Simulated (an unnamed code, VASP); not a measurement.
## Cross-check of TiO2 (CdI2 type (invented)) between VASP and the unnamed code

Aim: how closely do two programs agree when they are given the same cell, functional and k mesh? The cell is generated by rule, not measured, and may not be a known phase. The cell is taken from a series of runs on this material, whose earlier steps may have relaxed, scaled, displaced or heated it; both programs get it as it stands.

Program: the unnamed code. Level of theory: plane waves, with VASP 6.6.1 beside it; PBE. Results are calculated unless marked as measured.

**1. Starting point**

Symmetry: P-3m1, No. 164, trigonal system. The conventional cell has a = 2.991 Å, b = 2.991 Å, c = 5.497 Å, α = 90.00°, β = 90.00°, γ = 120.00°. Ti has 6 O at 1.98 Å nearest. Nearest to O lie 3 Ti at 1.98 Å. Farther neighbours and most contacts between anions are not listed.

**2. VASP: zone-centre phonons, PBE**

Second derivatives magnify differences that forces hide, and they need a tight electronic threshold.

Lines of VASP's logs that name or quote its potential files are left out.

Contents of INCAR:

```
SYSTEM = TiO2
PREC = Accurate
ENCUT = 600
EDIFF = 1E-08
NELM = 120
ISMEAR = 0
SIGMA = 0.01
LREAL = .FALSE.
ALGO = Normal
GGA = PE
NBANDS = 18
LASPH = .TRUE.
LORBIT = 11
LWAVE = .FALSE.
LCHARG = .FALSE.
ISIF = 2
IBRION = 8
LEPSILON = .TRUE.
GGA_COMPAT = .FALSE.
EFERMI = MIDGAP
KPAR = 2
```

Contents of POSCAR:

```
TiO2
1.0
    2.9907468262      0.0000000000      0.0000000000
   -1.4953734131      2.5900627278      0.0000000000
    0.0000000000      0.0000000000      5.4967404650
Ti O
1 2
Direct
    0.0000000000      0.0000000000      0.0000000000
    0.3333333333      0.6666666667      0.1754356599
    0.6666666667      0.3333333333      0.8245643401
```

Contents of KPOINTS:

```
Automatic mesh
0
Gamma
9 9 4
0 0 0
```

Potentials, in the order of the species: Ti_sv and O (PBE family, release 64).

Run with:

```sh
mpirun -np 2 vasp_std
```

Numbers of over 12 decimals in the logs are rounded to 6 here.

Output:

```text
[banner, memory and clock lines left out]
running    2 mpi-ranks, on    1 nodes
 distrk:  each k-point on    1 cores,    2 groups
 distr:  one band on    1 cores,    1 groups

 POSCAR found type information on POSCAR TiO
 POSCAR found :  2 types and       3 ions
 LDA part: xc-table for (Slater+PW92), standard interpolation
 POSCAR, INCAR and KPOINTS ok, starting setup
 FFT: planning ... GRIDC
 FFT: planning ... GRID_SOFT
 FFT: planning ... GRID
 WAVECAR not read
 entering main loop
       N       E                     dE             d eps       ncg     rms          rms(c)
DAV:   1     0.275558195844E+03    0.27556E+03   -0.14039E+04  1558   0.160E+03
DAV:   2    -0.658646428087E+01   -0.28214E+03   -0.27001E+03  1742   0.422E+02
DAV:   3    -0.335606009391E+02   -0.26974E+02   -0.26720E+02  1808   0.136E+02
DAV:   4    -0.348334887775E+02   -0.12729E+01   -0.12714E+01  2276   0.267E+01
DAV:   5    -0.348581789700E+02   -0.24690E-01   -0.24685E-01  1914   0.351E+00    0.219E+01
DAV:   6    -0.273091009525E+02    0.75491E+01   -0.46272E+01  1870   0.805E+01    0.980E+00
DAV:   7    -0.266954964056E+02    0.61360E+00   -0.12104E+01  1742   0.326E+01    0.695E+00
DAV:   8    -0.265007499673E+02    0.19475E+00   -0.80070E-01  1722   0.106E+01    0.283E+00
DAV:   9    -0.265512224720E+02   -0.50473E-01   -0.46422E-01  1894   0.708E+00    0.216E+00
DAV:  10    -0.265048588945E+02    0.46364E-01   -0.20766E-01  1670   0.492E+00    0.656E-01
DAV:  11    -0.265015101077E+02    0.33488E-02   -0.20042E-02  1762   0.178E+00    0.162E-01
DAV:  12    -0.265013674844E+02    0.14262E-03   -0.17304E-03  1674   0.527E-01    0.751E-02
DAV:  13    -0.265013974976E+02   -0.30013E-04   -0.14856E-04  1740   0.120E-01    0.675E-02
DAV:  14    -0.265013518329E+02    0.45665E-04   -0.28686E-04  1624   0.199E-01    0.145E-02
DAV:  15    -0.265013515628E+02    0.27010E-06   -0.12897E-05  1670   0.350E-02    0.447E-03
DAV:  16    -0.265013515485E+02    0.14324E-07   -0.19422E-06  1740   0.157E-02    0.168E-03
DAV:  17    -0.265013515699E+02   -0.21355E-07   -0.89571E-08  1796   0.328E-03    0.118E-03
DAV:  18    -0.265013515042E+02    0.65631E-07   -0.43761E-08  1264   0.236E-03    0.315E-04
DAV:  19    -0.265013515086E+02   -0.43892E-08   -0.58244E-09   796   0.789E-04
   1 F= -.26501352E+02 E0= -.26501352E+02  d E =0.000000E+00
 Linear response reoptimize wavefunctions to high precision
DAV:   1    -0.265013515100E+02   -0.13474E-08   -0.14380E-09   916   0.346E-04
DAV:   2    -0.265013515100E+02   -0.31832E-10   -0.26043E-10   786   0.142E-04
 Linear response G [H, r] |phi>, progress :
  Direction:   1
       N       E                     dE             d eps       ncg     rms
RMM:   1    -0.100083266649E+03   -0.10008E+03   -0.22905E+03  1767   0.910E+02
RMM:   2    -0.928713602620E+02    0.72119E+01   -0.64541E+01  2801   0.721E+01
RMM:   3    -0.953622834786E+02   -0.24909E+01   -0.19145E+01  3625   0.235E+01
RMM:   4    -0.960181920097E+02   -0.65591E+00   -0.34912E+00  3973   0.957E+00
RMM:   5    -0.961374643673E+02   -0.11927E+00   -0.65183E-01  4007   0.445E+00
RMM:   6    -0.961724662861E+02   -0.35002E-01   -0.21987E-01  4036   0.231E+00
RMM:   7    -0.961822449095E+02   -0.97786E-02   -0.68368E-02  4028   0.114E+00
RMM:   8    -0.961853582874E+02   -0.31134E-02   -0.16406E-02  4013   0.638E-01
RMM:   9    -0.961866893907E+02   -0.13311E-02   -0.14471E-02  4018   0.365E-01
RMM:  10    -0.961870360381E+02   -0.34665E-03    0.11597E-04  3982   0.219E-01
RMM:  11    -0.961873369499E+02   -0.30091E-03   -0.61363E-03  3913   0.134E-01
RMM:  12    -0.961875732452E+02   -0.23630E-03   -0.44107E-03  3871   0.872E-02
RMM:  13    -0.961876716831E+02   -0.98438E-04   -0.18389E-03  3821   0.582E-02
RMM:  14    -0.961877497031E+02   -0.78020E-04   -0.16421E-03  3756   0.404E-02
[...]
RMM:  21    -0.961879160649E+02   -0.32802E-05   -0.17592E-04  3184   0.468E-03
RMM:  22    -0.961879189288E+02   -0.28639E-05   -0.10483E-04  3068   0.368E-03
RMM:  23    -0.961879204289E+02   -0.15001E-05   -0.83184E-05  2950   0.289E-03
RMM:  24    -0.961879216144E+02   -0.11855E-05   -0.61274E-05  2879   0.236E-03
RMM:  25    -0.961879225449E+02   -0.93051E-06   -0.78430E-05  2803   0.191E-03
RMM:  26    -0.961879235638E+02   -0.10189E-05    0.60232E-05  2731   0.140E-03
RMM:  27    -0.961879236071E+02   -0.43229E-07   -0.32380E-05  2667   0.113E-03
RMM:  28    -0.961879240065E+02   -0.39942E-06   -0.38682E-05  2613   0.948E-04
[...]
RMM:  18    -0.155946836757E+00    0.17987E-06   -0.36913E-06  2671   0.192E-04    0.221E-05
RMM:  19    -0.155946646346E+00    0.19041E-06   -0.23295E-06  2347   0.124E-04    0.727E-06
 change of polarisation eV/A/(eV/A) component  3 :     0.019    -0.014     0.286
 dielectric tensor                  component  3 :     0.079    -0.060     2.216
 Linear response DOF=           4
 Linear response progress:
  Degree of freedom:   1/  4
       N       E                     dE             d eps       ncg     rms          rms(c)
RMM:   1    -0.721731662639E+00   -0.72173E+00    0.71064E+00  3455   0.127E+02
RMM:   2    -0.697558694778E+00    0.24173E-01   -0.15074E-01  5736   0.372E+00    0.270E-01
RMM:   3    -0.695264800352E+00    0.22939E-02   -0.26820E-02  6873   0.102E+00    0.142E-01
[...]
force on displaced ion       1 direction 1 :  -1.230   0.000   0.000
 Born effective charge ion    1 direction 1 :   7.068   0.000   0.000
 Linear response progress:
  Degree of freedom:   2/  4
       N       E                     dE             d eps       ncg     rms          rms(c)
RMM:   1    -0.944503235232E+00   -0.94450E+00    0.60548E-02  1576   0.125E+02
RMM:   2    -0.914596753879E+00    0.29906E-01   -0.15858E-01  2557   0.346E+00    0.296E-01
RMM:   3    -0.909844369993E+00    0.47524E-02   -0.27966E-02  2968   0.961E-01    0.160E-01
RMM:   4    -0.908817677394E+00    0.10267E-02   -0.18785E-02  3029   0.567E-01    0.384E-02
RMM:   5    -0.909596011277E+00   -0.77833E-03   -0.27637E-03  3385   0.219E-01    0.339E-02
RMM:   6    -0.910318939137E+00   -0.72293E-03   -0.23828E-04  3266   0.760E-02    0.205E-02
RMM:   7    -0.911565708306E+00   -0.12468E-02   -0.81718E-05  2977   0.565E-02    0.119E-02
RMM:   8    -0.911184845192E+00    0.38086E-03   -0.43200E-05  3094   0.328E-02    0.194E-03
RMM:   9    -0.911200736102E+00   -0.15891E-04   -0.16229E-05  3451   0.169E-02    0.958E-04
RMM:  10    -0.911233479695E+00   -0.32744E-04   -0.13153E-04  3580   0.918E-03    0.268E-04
RMM:  11    -0.911237685012E+00   -0.42053E-05   -0.13116E-04  3709   0.553E-03    0.182E-04
RMM:  12    -0.911235539767E+00    0.21452E-05   -0.10957E-04  3707   0.364E-03    0.201E-04
RMM:  13    -0.911239014732E+00   -0.34750E-05   -0.92280E-05  3494   0.258E-03    0.101E-04
RMM:  14    -0.911241227289E+00   -0.22126E-05   -0.75234E-05  3508   0.189E-03    0.567E-05
[...]
RMM:  19    -0.911239527920E+00    0.82211E-07   -0.34952E-05  3780   0.498E-04    0.134E-05
RMM:  20    -0.911239494512E+00    0.33408E-07   -0.30125E-05  3501   0.404E-04    0.122E-05
RMM:  21    -0.911239474651E+00    0.19862E-07   -0.26164E-05  3557   0.328E-04    0.245E-05
RMM:  22    -0.911239410521E+00    0.64130E-07   -0.22770E-05  3255   0.275E-04    0.198E-05
RMM:  23    -0.911239344774E+00    0.65747E-07   -0.19846E-05  3757   0.221E-04    0.240E-05
RMM:  24    -0.911239319261E+00    0.25513E-07   -0.17291E-05  3351   0.182E-04    0.281E-05
RMM:  25    -0.911239287049E+00    0.32212E-07   -0.15082E-05  3344   0.158E-04    0.250E-05
RMM:  26    -0.911239263765E+00    0.23284E-07   -0.13182E-05  3329   0.130E-04    0.243E-05
 first order change of Fermi-energy  -0.74638E-04
 force on displaced ion       1 direction 3 :  -0.000  -0.000 -22.586
 Born effective charge ion    1 direction 3 :   0.000   0.000   1.536
 Linear response progress:
  Degree of freedom:   3/  4
       N       E                     dE             d eps       ncg     rms          rms(c)
RMM:   1    -0.373364042154E+00   -0.37336E+00    0.15657E-01 13531   0.400E+00
RMM:   2    -0.358215289882E+00    0.15149E-01   -0.15483E-02 11109   0.101E+00    0.178E-01
RMM:   3    -0.360393587320E+00   -0.21783E-02   -0.41677E-03 13117   0.337E-01    0.979E-02
RMM:   4    -0.362473864923E+00   -0.20803E-02   -0.10476E-03 12868   0.203E-01    0.249E-02
RMM:   5    -0.362771176038E+00   -0.29731E-03   -0.45680E-04 14858   0.936E-02    0.679E-03
RMM:   6    -0.362805040764E+00   -0.33865E-04   -0.91158E-05 14530   0.416E-02    0.430E-03
RMM:   7    -0.362753922507E+00    0.51118E-04   -0.22299E-05 14430   0.225E-02    0.181E-03
RMM:   8    -0.362768424208E+00   -0.14502E-04   -0.15031E-05 14849   0.118E-02    0.861E-04
RMM:   9    -0.362777116760E+00   -0.86926E-05    0.30733E-06 14823   0.612E-03    0.469E-04
RMM:  10    -0.362781106584E+00   -0.39898E-05   -0.10555E-06 14670   0.347E-03    0.220E-04
RMM:  11    -0.362779383031E+00    0.17236E-05    0.18308E-07 14781   0.200E-03    0.781E-05
RMM:  12    -0.362779209879E+00    0.17315E-06   -0.71761E-07 14993   0.115E-03    0.843E-05
RMM:  13    -0.362779349247E+00   -0.13937E-06   -0.34334E-07 14905   0.656E-04    0.178E-05
RMM:  14    -0.362779480113E+00   -0.13087E-06   -0.24411E-07 15108   0.382E-04    0.229E-05
RMM:  15    -0.362779437023E+00    0.43090E-07   -0.16806E-08 14940   0.220E-04    0.186E-05
RMM:  16    -0.362779406657E+00    0.30366E-07   -0.12522E-07 14743   0.133E-04    0.300E-06
RMM:  17    -0.362779373662E+00    0.32996E-07   -0.52859E-08 14913   0.766E-05    0.579E-06
RMM:  18    -0.362779376007E+00   -0.23452E-08   -0.22540E-08 14410   0.467E-05    0.115E-06
 first order change of Fermi-energy  -0.32634E+00
 force on displaced ion       2 direction 1 :  -7.210   0.001   0.001
 Born effective charge ion    2 direction 1 :  -3.535  -0.000  -0.000
 Linear response progress:
  Degree of freedom:   4/  4
       N       E                     dE             d eps       ncg     rms          rms(c)
RMM:   1    -0.397989151479E+00   -0.39799E+00    0.14442E-01  3436   0.384E+00
RMM:   2    -0.382277553880E+00    0.15712E-01   -0.12952E-02  3000   0.862E-01    0.265E-01
RMM:   3    -0.383554567608E+00   -0.12770E-02   -0.23800E-03  3103   0.288E-01    0.142E-01
RMM:   4    -0.384859934243E+00   -0.13054E-02   -0.96997E-04  2969   0.202E-01    0.675E-02
RMM:   5    -0.385128119521E+00   -0.26819E-03   -0.42490E-04  3317   0.119E-01    0.283E-02
RMM:   6    -0.385097292236E+00    0.30827E-04   -0.92287E-05  3415   0.628E-02    0.104E-02
RMM:   7    -0.385068665866E+00    0.28626E-04   -0.45583E-05  3635   0.317E-02    0.946E-03
RMM:   8    -0.385018190850E+00    0.50475E-04   -0.92758E-06  3282   0.215E-02    0.274E-03
RMM:   9    -0.385036626563E+00   -0.18436E-04   -0.49531E-06  3622   0.976E-03    0.949E-04
RMM:  10    -0.385037917049E+00   -0.12905E-05    0.57059E-07  3528   0.515E-03    0.362E-04
RMM:  11    -0.385039777303E+00   -0.18603E-05    0.32238E-06  3675   0.287E-03    0.137E-04
RMM:  12    -0.385039410507E+00    0.36680E-06    0.21776E-06  3716   0.143E-03    0.817E-05
RMM:  13    -0.385039427359E+00   -0.16852E-07    0.39840E-08  3778   0.783E-04    0.467E-05
RMM:  14    -0.385039573010E+00   -0.14565E-06    0.57027E-07  3682   0.411E-04    0.370E-05
RMM:  15    -0.385039654027E+00   -0.81017E-07    0.35395E-08  3798   0.254E-04    0.158E-05
RMM:  16    -0.385039649350E+00    0.46771E-08    0.14779E-07  3676   0.141E-04    0.131E-05
RMM:  17    -0.385039661071E+00   -0.11721E-07    0.38757E-09  3794   0.739E-05    0.114E-05
RMM:  18    -0.385039658657E+00    0.24141E-08    0.23049E-08  3589   0.408E-05    0.124E-05
 first order change of Fermi-energy  -0.54761E+00
 force on displaced ion       2 direction 3 :  -0.000   0.000 -15.436
 Born effective charge ion    2 direction 3 :   0.000   0.000  -0.768
 Born effective charges drift removed
 Linear response finished
```

Hardware: 2 MPI ranks of Intel Xeon Platinum 8375C at 2.90GHz (Ice Lake), shared host.

(Part 1 of 2 ends here.)

[Lines on the potential files, build, host, timing and source positions are cut from VASP's logs without a mark.]

[Logs are printed without paths, hosts, clocks, repeated set-up lines and the standing remarks that a program may print on its own settings, such as how far it seeks lower states.]

[Hosts, paths, dates, database ids (printed as entryN), source tags and the programs' standing remarks are cut or masked in the printed files.]

[VASP runs that did not converge can be left out without a line of their own.]
